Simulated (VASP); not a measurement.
# ScInTeSe (P3m1) in VASP: density of states with PBE

Aim: the density of states of ScInTeSe with PBE.

Everything below comes from runs of VASP 6.6.1. Logs are shortened: lines on timing, memory, paths and dates and some standing lists are left out, and cuts for length are marked.

### 1 The crystal as given

Symmetry: P3m1, No. 156, trigonal system. The conventional cell has a = 4.083 Å, b = 4.083 Å, c = 8.072 Å, α = 90.00°, β = 90.00°, γ = 120.00°. Around Sc (site symmetry 3m) lie 3 Se at 2.73 Å and 3 Te at 2.97 Å. Around In (site symmetry 3m) lie 3 Te at 3.32 Å and 3 Se at 3.48 Å. Around Te (site symmetry 3m) lie 3 Sc at 2.97 Å and 3 In at 3.32 Å. Around Se (site symmetry 3m) lie 3 Sc at 2.73 Å.

The cell was built by a generator and needn't be a form met in nature.

### 2 Density of states, PBE

POSCAR

```
ScInTeSe                                
1.0
    4.0825738542     -0.0000000000     -0.0000000000
   -2.0412869271      3.5356126679      0.0000000000
    0.0000000000      0.0000000000      8.0719803131
  Sc              In              Te              Se            
     1     1     1     1
Direct
     0.0000000000000000    0.0000000000000000    0.9917823976511004
     0.0000000000000000    0.0000000000000000    0.5051695824293021
     0.3333333300000021    0.6666666699999979    0.2161954881402482
     0.6666666699999979    0.3333333300000021    0.8220531317793454
```

INCAR.step1

```
PREC = Accurate
ENCUT = 520
EDIFF = 1E-7
ISMEAR = 0
SIGMA = 0.1
LREAL = False
LASPH = True
NELM = 80
ALGO = Normal
ISIF = 2
LWAVE = False
LCHARG = True
LMAXMIX = 4
GGA = PE
KPAR = 4
```

KPOINTS.step1

```
regular mesh
0
Gamma
  10 10 4
```

INCAR.step2

```
PREC = Accurate
ENCUT = 520
EDIFF = 1E-7
ISMEAR = -5
SIGMA = 0.1
LREAL = False
LASPH = True
NELM = 80
ALGO = Normal
ISIF = 2
LWAVE = False
LCHARG = False
LMAXMIX = 4
GGA = PE
LORBIT = 10
KPAR = 4
NEDOS = 1001
ICHARG = 11
```

KPOINTS.step2

```
regular mesh
0
Gamma
  15 15 6
```

Potentials or basis: VASP PAW PBE potentials, release 64 (Sc_sv, In_d, Te, Se).

The run is started by

```console
cat potpaw_PBE.64/Sc_sv/POTCAR potpaw_PBE.64/In_d/POTCAR potpaw_PBE.64/Te/POTCAR potpaw_PBE.64/Se/POTCAR > POTCAR
cp INCAR.step1 INCAR
cp KPOINTS.step1 KPOINTS
mpirun -np 4 vasp_std > vasp.out
cp INCAR.step2 INCAR
cp KPOINTS.step2 KPOINTS
mpirun -np 4 vasp_std > vasp.out
```

OUTCAR:

```text
PREC = Accurate
   ENCUT = 520
   EDIFF = 1E-7
   ISMEAR = -5
   LREAL = False
   LASPH = True
   NELM = 80
   ISIF = 2
   GGA = PE
   LORBIT = 10
   ICHARG = 11

 ion  position               nearest neighbor table
   1  0.000  0.000  0.992-   4 2.73   4 2.73   4 2.73   3 2.97   3 2.97   3 2.97
   2  0.000  0.000  0.505-   3 3.32   3 3.32   3 3.32
   3  0.333  0.667  0.216-   1 2.97   1 2.97   1 2.97   2 3.32   2 3.32   2 3.32
   4  0.667  0.333  0.822-   1 2.73   1 2.73   1 2.73

  LATTYP: Found a hexagonal cell.
 ALAT       =     4.0825738542
 C/A-ratio  =     1.9771792505

  Lattice vectors:

 A1 = (   4.0825738542,   0.0000000000,   0.0000000000)
 A2 = (  -2.0412869271,   3.5356126679,   0.0000000000)
 A3 = (   0.0000000000,   0.0000000000,   8.0719803131)

Analysis of symmetry for initial positions (statically):
=====================================================================
 Subroutine PRICEL returns:
 Original cell was already a primitive cell.

 Routine SETGRP: Setting up the symmetry group for a
 hexagonal supercell.

 Subroutine GETGRP returns: Found  6 space group operations
 (whereof  6 operations were pure point group operations)
 out of a pool of 24 trial point group operations.

The static configuration has the point symmetry C_3v.

Analysis of symmetry for dynamics (positions and initial velocities):
=====================================================================
 Subroutine PRICEL returns:
 Original cell was already a primitive cell.

 Routine SETGRP: Setting up the symmetry group for a
 hexagonal supercell.

 Subroutine GETGRP returns: Found  6 space group operations
 (whereof  6 operations were pure point group operations)
 out of a pool of 24 trial point group operations.

The dynamic configuration has the point symmetry C_3v.

 Subroutine INISYM returns: Found  6 space group operations
 (whereof  6 operations are pure point group operations),
 and found     1 'primitive' translations

----------------------------------------------------------------------------------------

                                     Primitive cell

  volume of cell :     116.5142

  direct lattice vectors                    reciprocal lattice vectors
     4.082573854  0.000000000  0.000000000     0.244943517  0.141418206  0.000000000
    -2.041286927  3.535612668  0.000000000     0.000000000  0.282836412  0.000000000
     0.000000000  0.000000000  8.071980313     0.000000000  0.000000000  0.123885337

  length of vectors
     4.082573854  4.082573852  8.071980313     0.282836411  0.282836412  0.123885337

  position of ions in fractional coordinates (direct lattice)
     0.000000000  0.000000000  0.991782398
     0.000000000  0.000000000  0.505169582
     0.333333330  0.666666670  0.216195488
     0.666666670  0.333333330  0.822053132

  ion indices of the primitive-cell ions
   primitive index   ion index
                 1           1
                 2           2
                 3           3
                 4           4

----------------------------------------------------------------------------------------

 KPOINTS: regular mesh

Automatic generation of k-mesh.
 Grid dimensions read from file:
 generate k-points for:   15   15    6

 Generating k-lattice:

  Cartesian coordinates                     Fractional coordinates (reciprocal lattice)
     0.016329568  0.009427880  0.000000000     0.066666667  0.000000000  0.000000000
     0.000000000  0.018855761  0.000000000     0.000000000  0.066666667  0.000000000
     0.000000000  0.000000000  0.020647556     0.000000000  0.000000000  0.166666667

  Length of vectors
     0.018855761  0.018855761  0.020647556

  Shift w.r.t. Gamma in fractional coordinates (k-lattice)
     0.000000000  0.000000000  0.000000000

 TETIRR: Found   1946 inequivalent tetrahedra from     8100

 Subroutine IBZKPT returns following result:
 ===========================================

 Found    146 irreducible k-points:

 Following reciprocal coordinates:
            Coordinates               Weight
  0.000000  0.000000  0.000000      1.000000
  0.066667  0.000000  0.000000      6.000000
  0.133333  0.000000  0.000000      6.000000
  0.200000  0.000000  0.000000      6.000000
  0.266667  0.000000  0.000000      6.000000
  0.333333  0.000000  0.000000      6.000000
[... 16 lines left out ...]
  0.333333  0.200000  0.000000     12.000000
  0.400000  0.200000  0.000000      6.000000
 [... further k-points ...]
   k-points           NKPTS =    146   k-points in BZ     NKDIM =    146   number of bands    NBANDS=     22
   number of dos      NEDOS =   1001   number of ions     NIONS =      4
   total plane-waves  NPLWV =  54000
   dimension x,y,z NGX =    30 NGY =   30 NGZ =   60
   dimension x,y,z NGXF=    60 NGYF=   60 NGZF=  120
   ions per type =               1   1   1   1
   NGX,Y,Z   is equivalent  to a cutoff of  12.22, 12.22, 12.36 a.u.
   NGXF,Y,Z  is equivalent  to a cutoff of  24.43, 24.43, 24.71 a.u.
 SYSTEM =  unknown system
   PREC   = accura    normal or accurate (medium, high low for compatibility)
   ISTART =      0    job   : 0-new  1-cont  2-samecut
   ICHARG =     11    charge: 1-file 2-atom 10-const
   ISPIN  =      1    spin polarized calculation?
   LNONCOLLINEAR =      F non collinear calculations
   LSORBIT =      F    spin-orbit coupling
   LASPH  =      T    aspherical Exc in radial PAW
   ENCUT  =  520.0 eV  38.22 Ry    6.18 a.u.   7.59  7.59 15.01*2*pi/ulx,y,z
   NELM   =     80;   NELMIN=  2; NELMDL=  0     # of ELM steps
   EDIFF  = 0.1E-06   stopping-criterion for ELM
   LREAL  =      F    real-space projection
   EDIFFG = 0.1E-05   stopping-criterion for IOM
   NSW    =      0    number of steps for IOM
   IBRION =     -1    ionic relax: 0-MD 1-quasi-New 2-CG
   NFREE  =      0    steps in history (QN), initial steepest desc. (CG)
   ISIF   =      2    stress and relaxation
   ISYM   =      2    0-nonsym 1-usesym 2-fastsym
   POTIM  = 0.5000    time-step for ionic-motion
   TEBEG  =    0.0;   TEEND  =   0.0 temperature during run
   PSTRESS=    0.0 pullay stress
   NELECT =      36.0000    total number of electrons
   NUPDOWN=      -1.0000    fix difference up-down
   EMIN   =  10.00;   EMAX   =-10.00  energy-range for DOS
   EFERMI =   0.00;   METHOD = LEGACY
   ISMEAR =    -5;   SIGMA  =   0.10  broadening in eV -4-tet -1-fermi 0-gaus
   EFERMI_NEDOS =   21; number of points for ismear=-14 and -15
   IALGO  =     38    algorithm
   IMIX   =      4    mixing-type and parameters
     AMIX     =   0.40;   BMIX     =  1.00
     AMIX_MAG =   1.60;   BMIX_MAG =  1.00
  volume/ion in A,a.u.               =      29.13       196.57
  Fermi-wavevector in a.u.,A,eV,Ry     =   1.106750  2.091454 16.665705  1.224895
  Thomas-Fermi vector in A             =   2.243255
   LORBIT       =     10    0 simple, 1 ext, 2 COOP (PROOUT), +10 PAW based schemes
   GGA     = PE    functional components
   LHFCALC =     F    Hartree Fock is set to
   AEXX    =    0.0000 exact exchange contribution
   IVDW    =     0    specifies the selected vdW correction
   LEPSILON=     F    determine dielectric tensor
   LRPA    =     F    only Hartree local field effects (RPA)
 non-spin polarized calculation
 Fermi weights with tetrahedron method with Bloechl corrections
  energy-cutoff  :      520.00
  volume of cell :      116.51
 maximum number of plane-waves:      3174

 number of electron      36.0000007 magnetization

 Free energy of the ion-electron system (eV)
  ---------------------------------------------------
  ext. energy  EPLUGINS =         0.00000000
  ---------------------------------------------------
  free energy    TOTEN  =       -19.42398592 eV

  energy without entropy =      -19.42398592  energy(sigma->0) =      -19.42398592

 E-fermi :   4.8737     XC(G=0):  -9.2093

 val. band max:        4.8664490386   @ k =   0.0667   0.0667   0.5000
 cond. band min:       4.8779665000   @ k =   0.0000   0.4667   0.3333
 fundamental gap:      0.0115174614
 Fermi energy:         4.8737099015

 k-point     1 :       0.0000    0.0000    0.0000
  band No.  band energies     occupation
      1     -45.5418      2.00000
      2     -24.1591      2.00000
      3     -24.1338      2.00000
      4     -24.1338      2.00000
      5      -9.7583      2.00000
      6      -9.7583      2.00000
[... 14 lines left out ...]
     21       6.2410      0.00000
     22       7.8665      0.00000

 k-point     2 :       0.0667    0.0000    0.0000
  band No.  band energies     occupation
      1     -45.5417      2.00000
      2     -24.1587      2.00000
      3     -24.1355      2.00000
      4     -24.1342      2.00000
      5      -9.7588      2.00000
      6      -9.7561      2.00000
[... 14 lines left out ...]
     21       6.3657      0.00000
     22       7.3391      0.00000

 k-point     3 :       0.1333    0.0000    0.0000
  band No.  band energies     occupation
      1     -45.5414      2.00000
      2     -24.1577      2.00000
      3     -24.1403      2.00000
      4     -24.1352      2.00000
      5      -9.7607      2.00000
      6      -9.7497      2.00000
[... 14 lines left out ...]
     21       6.5216      0.00000
     22       6.9382      0.00000
[... 476 lines left out ...]
 k-point    23 :       0.3333    0.2000    0.0000
  band No.  band energies     occupation
      1     -45.5395      2.00000
      2     -24.1675      2.00000
      3     -24.1506      2.00000
      4     -24.1495      2.00000
      5      -9.7621      2.00000
      6      -9.7342      2.00000
[... 14 lines left out ...]
     21       6.4844      0.00000
     22       6.6170      0.00000

 k-point    24 :       0.4000    0.2000    0.0000
  band No.  band energies     occupation
      1     -45.5394      2.00000
      2     -24.1683      2.00000
      3     -24.1509      2.00000
      4     -24.1499      2.00000
      5      -9.7621      2.00000
      6      -9.7347      2.00000
[... 14 lines left out ...]
     21       6.4531      0.00000
     22       6.6215      0.00000

 [... further k-points ...]

------------------------ aborting loop because EDIFF is reached ----------------------------------------

  FORCE on cell =-STRESS in cart. coord.  units (eV):
  Direction    XX          YY          ZZ          XY          YZ          ZX
  --------------------------------------------------------------------------------------
  -------------------------------------------------------------------------------------
  Total        0.1309959      0.1309959      0.1177995      0.0000000      0.0000000     -0.0000000
  in kB        1.8013141      1.8013141      1.6198520      0.0000000      0.0000000     -0.0000000
  external PRESSURE =       1.7408268 kB  Pullay stress =       0.0000000 kB

 VOLUME and BASIS-vectors are now :
 -----------------------------------------------------------------------------
  energy-cutoff  :      520.00
  volume of cell :      116.51
      direct lattice vectors                 reciprocal lattice vectors
     4.082573854  0.000000000  0.000000000     0.244943517  0.141418206  0.000000000
    -2.041286927  3.535612668  0.000000000     0.000000000  0.282836412  0.000000000
     0.000000000  0.000000000  8.071980313     0.000000000  0.000000000  0.123885337

 POSITION                                       TOTAL-FORCE (eV/Angst)
 -----------------------------------------------------------------------------------
      0.00000      0.00000      8.00565        -0.000000     -0.000000     -0.013289
      0.00000      0.00000      4.07772        -0.000000     -0.000000     -0.010412
     -0.00000      2.35708      1.74513         0.000000     -0.000000      0.017213
      2.04129      1.17854      6.63560         0.000000      0.000000      0.006488
 -----------------------------------------------------------------------------------
    total drift:                               -0.000045      0.000026     -0.000710

  FREE ENERGIE OF THE ION-ELECTRON SYSTEM (eV)
  ---------------------------------------------------
  free  energy   TOTEN  =       -19.4239859157 eV

  energy  without entropy=      -19.4239859157  energy(sigma->0) =      -19.42398592

 total charge

# of ion       s       p       d       tot
------------------------------------------
    1        2.181   6.129   0.966   9.276
    2        1.158   0.230   9.849  11.237
    3        1.360   2.069   0.021   3.450
    4        1.452   2.408   0.015   3.875
--------------------------------------------------
tot          6.152  10.836  10.852  27.840
```

It took 68 s on 4 MPI ranks of Intel Xeon 6975P-C (Granite Rapids), shared host; peak memory 0.57 GiB.

Results:

| Item | Value |
| --- | --- |
| Valence electrons inside the program's atomic spheres | Sc 9.28; In 11.24; Te 3.45; Se 3.88 |

Levels at points of the mesh, in eV from the Fermi level:
| k point | band 14 | band 15 | band 16 | band 17 | band 18 | band 19 | band 20 | band 21 | band 22 |
| --- | --- | --- | --- | --- | --- | --- | --- | --- | --- |
| (0.00, 0.00, 0.00) | -2.48 | -2.37 | -2.01 | -0.50 | -0.50 | 1.02 | 1.02 | 1.37 | 2.99 |
| (0.00, 0.00, 0.50) | -2.50 | -2.50 | -0.46 | -0.46 | 0.30 | 1.00 | 1.00 | 1.37 | 2.34 |

States per cell in windows of 1 eV (zero at the Fermi level; states under -8 eV left out):
```csv
from (eV),total,Sc1_d,Se4_p,Te3_p,In2_s,In2_p,Sc1_s
-8.0,0.00,0.00,0.00,0.00,0.00,0.00,0.00
-7.0,0.11,0.00,0.01,0.01,0.04,0.00,0.00
-6.0,1.86,0.02,0.09,0.16,0.58,0.01,0.02
-5.0,1.16,0.03,0.22,0.13,0.04,0.02,0.06
-4.0,3.03,0.16,0.63,0.35,0.07,0.07,0.06
-3.0,4.40,0.44,1.09,0.57,0.08,0.07,0.02
-2.0,2.91,0.25,0.31,0.68,0.31,0.04,0.02
-1.0,0.64,0.05,0.09,0.17,0.05,0.01,0.00
0.0,1.75,0.79,0.04,0.03,0.01,0.12,0.01
1.0,5.90,3.60,0.11,0.13,0.03,0.28,0.04
2.0,0.63,0.28,0.03,0.02,0.01,0.05,0.00
3.0,0.00,0.00,0.00,0.00,0.00,0.00,0.00
4.0,0.00,0.00,0.00,0.00,0.00,0.00,0.00
```

Caveat: tetrahedron occupations give inexact forces and stress in metals. The run has no spin-orbit coupling, so splittings on Te are missing.
